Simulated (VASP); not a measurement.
# Hf3TiO8 (P-42m) in VASP: single point with LDA

Aim: the single point of Hf3TiO8 with LDA.

Everything below comes from runs of VASP 6.6.1. Logs are shortened: lines on timing, memory, paths and dates and some standing lists are left out, and cuts for length are marked.

### 1 The cell of the first run

It takes space group P-42m (No. 111, tetragonal). Conventional cell: a = 5.032 Å, b = 5.032 Å, c = 5.172 Å, α = 90.00°, β = 90.00°, γ = 90.00°. Ti (site symmetry -42m) has 8 O at 2.05 to 2.37 Å within 2.7 Å. Hf (site symmetry -42m) has 8 O at 2.05 to 2.37 Å within 2.7 Å. Hf (site symmetry 222) has 8 O at 2.05 to 2.37 Å within 2.7 Å. O (site symmetry m) has 1 Ti at 2.05 Å and 3 Hf at 2.05 to 2.37 Å and 6 O at 2.57 to 2.59 Å within 2.7 Å. O (site symmetry m) has 3 Hf at 2.05 to 2.37 Å and 1 Ti at 2.37 Å and 6 O at 2.57 to 2.59 Å within 2.7 Å.

### 2 Single point, LDA

INCAR

```
SYSTEM = Hf3TiO8
  PREC = Accurate
  ENCUT = 600
  EDIFF = 1E-6
  ISMEAR = 0
  SIGMA = 0.1
  LREAL = .FALSE.
  LASPH = .TRUE.
  NELM = 120
  ALGO = Normal
  ISIF = 2
  LWAVE = .FALSE.
  LCHARG = .FALSE.
  NBANDS = 57
  GGA_COMPAT = .FALSE.
```

KPOINTS

```
Automatic mesh
0
G
  4 4 4
  0 0 0
```

POSCAR

```
Hf3TiO8
1.0
    3.5580193300      3.5580193300      0.0000000000
   -3.5580193300      3.5580193300      0.0000000000
    0.0000000000      0.0000000000      5.1718612100
Ti Hf O
1 3 8
Direct
    0.0000000000      0.5000000000      0.5000000000
    0.5000000000      0.0000000000      0.5000000000
    0.0000000000      0.0000000000      0.0000000000
    0.5000000000      0.5000000000      0.0000000000
    0.2500000000      0.2500000000      0.6972078800
    0.7500000000      0.7500000000      0.6972078800
    0.2500000000      0.7500000000      0.8027921200
    0.7500000000      0.2500000000      0.8027921200
    0.2500000000      0.7500000000      0.3027921200
    0.7500000000      0.2500000000      0.3027921200
    0.2500000000      0.2500000000      0.1972078800
    0.7500000000      0.7500000000      0.1972078800
```

Potentials or basis: VASP PAW LDA potentials, release 64 (Ti_sv, Hf_pv, O).

Run with:

```bash
> cat potpaw_LDA.64/Ti_sv/POTCAR potpaw_LDA.64/Hf_pv/POTCAR potpaw_LDA.64/O/POTCAR > POTCAR
> mpirun -np 1 vasp_std > vasp.out
```

OUTCAR:

```text
SYSTEM = Hf3TiO8
   PREC = Accurate
   ENCUT = 600
   EDIFF = 1E-6
   ISMEAR = 0
   LREAL = .FALSE.
   LASPH = .TRUE.
   NELM = 120
   ISIF = 2

 ion  position               nearest neighbor table
   1  0.000  0.500  0.500-   5 2.05   6 2.05   9 2.05  10 2.05   7 2.37   8 2.37  11 2.37  12 2.37

   2  0.500  0.000  0.500-   5 2.05   6 2.05   9 2.05  10 2.05   7 2.37   8 2.37  11 2.37  12 2.37
                             3 3.61   4 3.61   3 3.61   4 3.61   4 3.61   4 3.61   3 3.61   3 3.61
   3  0.000  0.000  0.000-   7 2.05   8 2.05  11 2.05  12 2.05   9 2.37  10 2.37   5 2.37   6 2.37
                             4 3.56   4 3.56   4 3.56   4 3.56   2 3.61   2 3.61   2 3.61   2 3.61
   4  0.500  0.500  0.000-   7 2.05   8 2.05  11 2.05  12 2.05   9 2.37  10 2.37   5 2.37   6 2.37
                             3 3.56   3 3.56   3 3.56   3 3.56   2 3.61   2 3.61   2 3.61   2 3.61
   5  0.250  0.250  0.697-   1 2.05   2 2.05   3 2.37   4 2.37
   6  0.750  0.750  0.697-   1 2.05   2 2.05   3 2.37   4 2.37
   7  0.250  0.750  0.803-   3 2.05   4 2.05   1 2.37   2 2.37
   8  0.750  0.250  0.803-   3 2.05   4 2.05   1 2.37   2 2.37
   9  0.250  0.750  0.303-   1 2.05   2 2.05   3 2.37   4 2.37
  10  0.750  0.250  0.303-   1 2.05   2 2.05   3 2.37   4 2.37
  11  0.250  0.250  0.197-   3 2.05   4 2.05   1 2.37   2 2.37
  12  0.750  0.750  0.197-   3 2.05   4 2.05   1 2.37   2 2.37

  LATTYP: Found a simple tetragonal cell.
 ALAT       =     5.0317991917
 C/A-ratio  =     1.0278353752

  Lattice vectors:

 A1 = (   3.5580193300,   3.5580193300,   0.0000000000)
 A2 = (  -3.5580193300,   3.5580193300,   0.0000000000)
 A3 = (   0.0000000000,   0.0000000000,   5.1718612100)

Analysis of symmetry for initial positions (statically):
=====================================================================
 Subroutine PRICEL returns:
 Original cell was already a primitive cell.

 Routine SETGRP: Setting up the symmetry group for a
 simple tetragonal supercell.

 Subroutine GETGRP returns: Found  8 space group operations
 (whereof  4 operations were pure point group operations)
 out of a pool of 16 trial point group operations.

The static configuration has the point symmetry D_2 .
 The point group associated with its full space group is D_2d.

Analysis of symmetry for dynamics (positions and initial velocities):
=====================================================================
 Subroutine PRICEL returns:
 Original cell was already a primitive cell.

 Routine SETGRP: Setting up the symmetry group for a
 simple tetragonal supercell.

 Subroutine GETGRP returns: Found  8 space group operations
 (whereof  4 operations were pure point group operations)
 out of a pool of 16 trial point group operations.

The dynamic configuration has the point symmetry D_2 .
 The point group associated with its full space group is D_2d.

 Subroutine INISYM returns: Found  8 space group operations
 (whereof  4 operations are pure point group operations),
 and found     1 'primitive' translations

----------------------------------------------------------------------------------------

                                     Primitive cell

  volume of cell :     130.9464

  direct lattice vectors                    reciprocal lattice vectors
     3.558019330  3.558019330  0.000000000     0.140527623  0.140527623  0.000000000
    -3.558019330  3.558019330  0.000000000    -0.140527623  0.140527623  0.000000000
     0.000000000  0.000000000  5.171861210     0.000000000  0.000000000  0.193353990

  length of vectors
     5.031799192  5.031799192  5.171861210     0.198736071  0.198736071  0.193353990

  position of ions in fractional coordinates (direct lattice)
     0.000000000  0.500000000  0.500000000
     0.500000000  0.000000000  0.500000000
     0.000000000  0.000000000  0.000000000
     0.500000000  0.500000000  0.000000000
     0.250000000  0.250000000  0.697207880
     0.750000000  0.750000000  0.697207880
     0.250000000  0.750000000  0.802792120
     0.750000000  0.250000000  0.802792120
     0.250000000  0.750000000  0.302792120
     0.750000000  0.250000000  0.302792120
     0.250000000  0.250000000  0.197207880
     0.750000000  0.750000000  0.197207880

  ion indices of the primitive-cell ions
   primitive index   ion index
                 1           1
                 2           2
                 3           3
                 4           4
                 5           5
                 6           6
                 7           7
                 8           8
                 9           9
                10          10
                11          11
                12          12

----------------------------------------------------------------------------------------

 KPOINTS: Automatic mesh

Automatic generation of k-mesh.
 Grid dimensions read from file:
 generate k-points for:    4    4    4

 Generating k-lattice:

  Cartesian coordinates                     Fractional coordinates (reciprocal lattice)
     0.035131906  0.035131906  0.000000000     0.250000000  0.000000000  0.000000000
    -0.035131906  0.035131906  0.000000000     0.000000000  0.250000000  0.000000000
     0.000000000  0.000000000  0.048338497     0.000000000  0.000000000  0.250000000

  Length of vectors
     0.049684018  0.049684018  0.048338497

  Shift w.r.t. Gamma in fractional coordinates (k-lattice)
     0.000000000  0.000000000  0.000000000

 Subroutine IBZKPT returns following result:
 ===========================================

 Found     18 irreducible k-points:

 Following reciprocal coordinates:
            Coordinates               Weight
  0.000000  0.000000  0.000000      1.000000
  0.250000  0.000000  0.000000      4.000000
  0.500000  0.000000  0.000000      2.000000
  0.250000  0.250000  0.000000      4.000000
  0.500000  0.250000  0.000000      4.000000
  0.500000  0.500000  0.000000      1.000000
[... 10 lines left out ...]
  0.500000  0.250000  0.500000      4.000000
  0.500000  0.500000  0.500000      1.000000
   k-points           NKPTS =     18   k-points in BZ     NKDIM =     18   number of bands    NBANDS=     57
   number of dos      NEDOS =    301   number of ions     NIONS =     12
   total plane-waves  NPLWV =  67200
   dimension x,y,z NGX =    40 NGY =   40 NGZ =   42
   dimension x,y,z NGXF=    80 NGYF=   80 NGZF=   84
   ions per type =               1   3   8
   NGX,Y,Z   is equivalent  to a cutoff of  13.22, 13.22, 13.50 a.u.
   NGXF,Y,Z  is equivalent  to a cutoff of  26.43, 26.43, 27.00 a.u.
 SYSTEM =  Hf3TiO8
   PREC   = accura    normal or accurate (medium, high low for compatibility)
   ISTART =      0    job   : 0-new  1-cont  2-samecut
   ICHARG =      2    charge: 1-file 2-atom 10-const
   ISPIN  =      1    spin polarized calculation?
   LNONCOLLINEAR =      F non collinear calculations
   LSORBIT =      F    spin-orbit coupling
   LASPH  =      T    aspherical Exc in radial PAW
   ENCUT  =  600.0 eV  44.10 Ry    6.64 a.u.  10.05 10.05 10.33*2*pi/ulx,y,z
   NELM   =    120;   NELMIN=  2; NELMDL= -5     # of ELM steps
   EDIFF  = 0.1E-05   stopping-criterion for ELM
   LREAL  =      F    real-space projection
[... 7 lines left out ...]
   TEBEG  =    0.0;   TEEND  =   0.0 temperature during run
   PSTRESS=    0.0 pullay stress
   NELECT =      90.0000    total number of electrons
   NUPDOWN=      -1.0000    fix difference up-down
   EMIN   =  10.00;   EMAX   =-10.00  energy-range for DOS
   EFERMI =   0.00;   METHOD = LEGACY
   ISMEAR =     0;   SIGMA  =   0.10  broadening in eV -4-tet -1-fermi 0-gaus
   EFERMI_NEDOS =   21; number of points for ismear=-14 and -15
   IALGO  =     38    algorithm
   IMIX   =      4    mixing-type and parameters
     AMIX     =   0.40;   BMIX     =  1.00
     AMIX_MAG =   1.60;   BMIX_MAG =  1.00
  volume/ion in A,a.u.               =      10.91        73.64
  Fermi-wavevector in a.u.,A,eV,Ry     =   1.444745  2.730172 28.399276  2.087288
  Thomas-Fermi vector in A             =   2.563005
   LORBIT       =      0    0 simple, 1 ext, 2 COOP (PROOUT), +10 PAW based schemes
   GGA     = CA    functional components
   LHFCALC =     F    Hartree Fock is set to
   AEXX    =    0.0000 exact exchange contribution
   IVDW    =     0    specifies the selected vdW correction
   LEPSILON=     F    determine dielectric tensor
   LRPA    =     F    only Hartree local field effects (RPA)
 non-spin polarized calculation
 Gauss-broadening in eV      SIGMA  =   0.10
  energy-cutoff  :      600.00
  volume of cell :      130.95
 maximum number of plane-waves:      4393
   NGX = 21   NGY = 21   NGZ = 21

 number of electron      90.0000017 magnetization

 Free energy of the ion-electron system (eV)
  ---------------------------------------------------
  ext. energy  EPLUGINS =         0.00000000
  ---------------------------------------------------
  free energy    TOTEN  =      -127.64468984 eV

  energy without entropy =     -127.64468984  energy(sigma->0) =     -127.64468984

 E-fermi :   4.1095     XC(G=0): -12.1739

 val. band max:        3.5505470023   @ k =   0.0000   0.0000   0.5000
 cond. band min:       5.7688577277   @ k =   0.5000   0.5000   0.5000
 fundamental gap:      2.2183107254
 Fermi energy:         4.1094751831

 k-point     1 :       0.0000    0.0000    0.0000
  band No.  band energies     occupation
      1     -52.8786      2.00000
      2     -29.4566      2.00000
      3     -29.4269      2.00000
      4     -29.4269      2.00000
      5     -25.5715      2.00000
      6     -25.5715      2.00000
[... 49 lines left out ...]
     56       9.5553      0.00000
     57      10.0540      0.00000

 k-point     2 :       0.2500    0.0000    0.0000
  band No.  band energies     occupation
      1     -52.8786      2.00000
      2     -29.4563      2.00000
      3     -29.4266      2.00000
      4     -29.4264      2.00000
      5     -25.5452      2.00000
      6     -25.5365      2.00000
[... 954 lines left out ...]
      1     -52.8786      2.00000
      2     -29.4570      2.00000
      3     -29.4278      2.00000
      4     -29.4278      2.00000
      5     -25.6624      2.00000
      6     -25.5085      2.00000
[... 49 lines left out ...]
     56       9.3607      0.00000
     57      11.0337      0.00000

------------------------ aborting loop because EDIFF is reached ----------------------------------------

  FORCE on cell =-STRESS in cart. coord.  units (eV):
  Direction    XX          YY          ZZ          XY          YZ          ZX
  --------------------------------------------------------------------------------------
  -------------------------------------------------------------------------------------
  Total      -12.3733822    -12.3733822    -11.4952560      0.0000000      0.0000000      0.0000000
  in kB     -151.3929139   -151.3929139   -140.6487136      0.0000000      0.0000000      0.0000000
  external PRESSURE =    -147.8115138 kB  Pullay stress =       0.0000000 kB

 VOLUME and BASIS-vectors are now :
 -----------------------------------------------------------------------------
  energy-cutoff  :      600.00
  volume of cell :      130.95
      direct lattice vectors                 reciprocal lattice vectors
     3.558019330  3.558019330  0.000000000     0.140527623  0.140527623  0.000000000
    -3.558019330  3.558019330  0.000000000    -0.140527623  0.140527623  0.000000000
     0.000000000  0.000000000  5.171861210     0.000000000  0.000000000  0.193353990

 POSITION                                       TOTAL-FORCE (eV/Angst)
 -----------------------------------------------------------------------------------
     -1.77901      1.77901      2.58593        -0.000000     -0.000000      0.000000
      1.77901      1.77901      2.58593        -0.000000     -0.000000      0.000000
      0.00000      0.00000      0.00000        -0.000000     -0.000000      0.000000
      0.00000      3.55802      0.00000        -0.000000     -0.000000      0.000000
      0.00000      1.77901      3.60586        -1.262775     -0.000000     -0.665779
      0.00000      5.33703      3.60586         1.262775     -0.000000     -0.665779
     -1.77901      3.55802      4.15193        -0.000000      0.019377     -0.107254
      1.77901      3.55802      4.15193        -0.000000     -0.019377     -0.107254
     -1.77901      3.55802      1.56600        -0.000000     -1.262775      0.665779
      1.77901      3.55802      1.56600        -0.000000      1.262775      0.665779
      0.00000      1.77901      1.01993         0.019377     -0.000000      0.107254
      0.00000      5.33703      1.01993        -0.019377     -0.000000      0.107254
 -----------------------------------------------------------------------------------
    total drift:                               -0.000000      0.000000     -0.000000

  FREE ENERGIE OF THE ION-ELECTRON SYSTEM (eV)
  ---------------------------------------------------
  free  energy   TOTEN  =      -127.6446898422 eV

  energy  without entropy=     -127.6446898422  energy(sigma->0) =     -127.64468984
```

It took 4.7 min on 1 thread of Oxide Virtual Turin-like, shared host; peak memory 0.26 GiB.

Results:

| Item | Value |
| --- | --- |
| Free energy | -127.6447 eV |
| Pressure | -14.8 GPa |
| Largest force | 1.428 eV/Å |
| Band gap on the k mesh | 2.22 eV (least direct gap 2.40 eV) |

Forces in eV/Å, atoms in the order of the input:
```
Ti   0.000  0.000  0.000
Hf   0.000  0.000  0.000
Hf   0.000  0.000  0.000
Hf   0.000  0.000  0.000
O   -1.263  0.000 -0.666
O    1.263  0.000 -0.666
O    0.000  0.019 -0.107
O    0.000 -0.019 -0.107
O    0.000 -1.263  0.666
O    0.000  1.263  0.666
O    0.019  0.000  0.107
O   -0.019  0.000  0.107
```

Stress tensor (GPa, compression positive):
```
-15.14   0.00   0.00
  0.00 -15.14   0.00
  0.00   0.00 -14.06
```

Caveat: the cell stands under tension; spin-orbit coupling is left out, which moves the levels of the heavy elements; forces of over 1 eV/Å act on the atoms, so gaps and moduli don't describe the material at rest. A k mesh can miss the band edges.
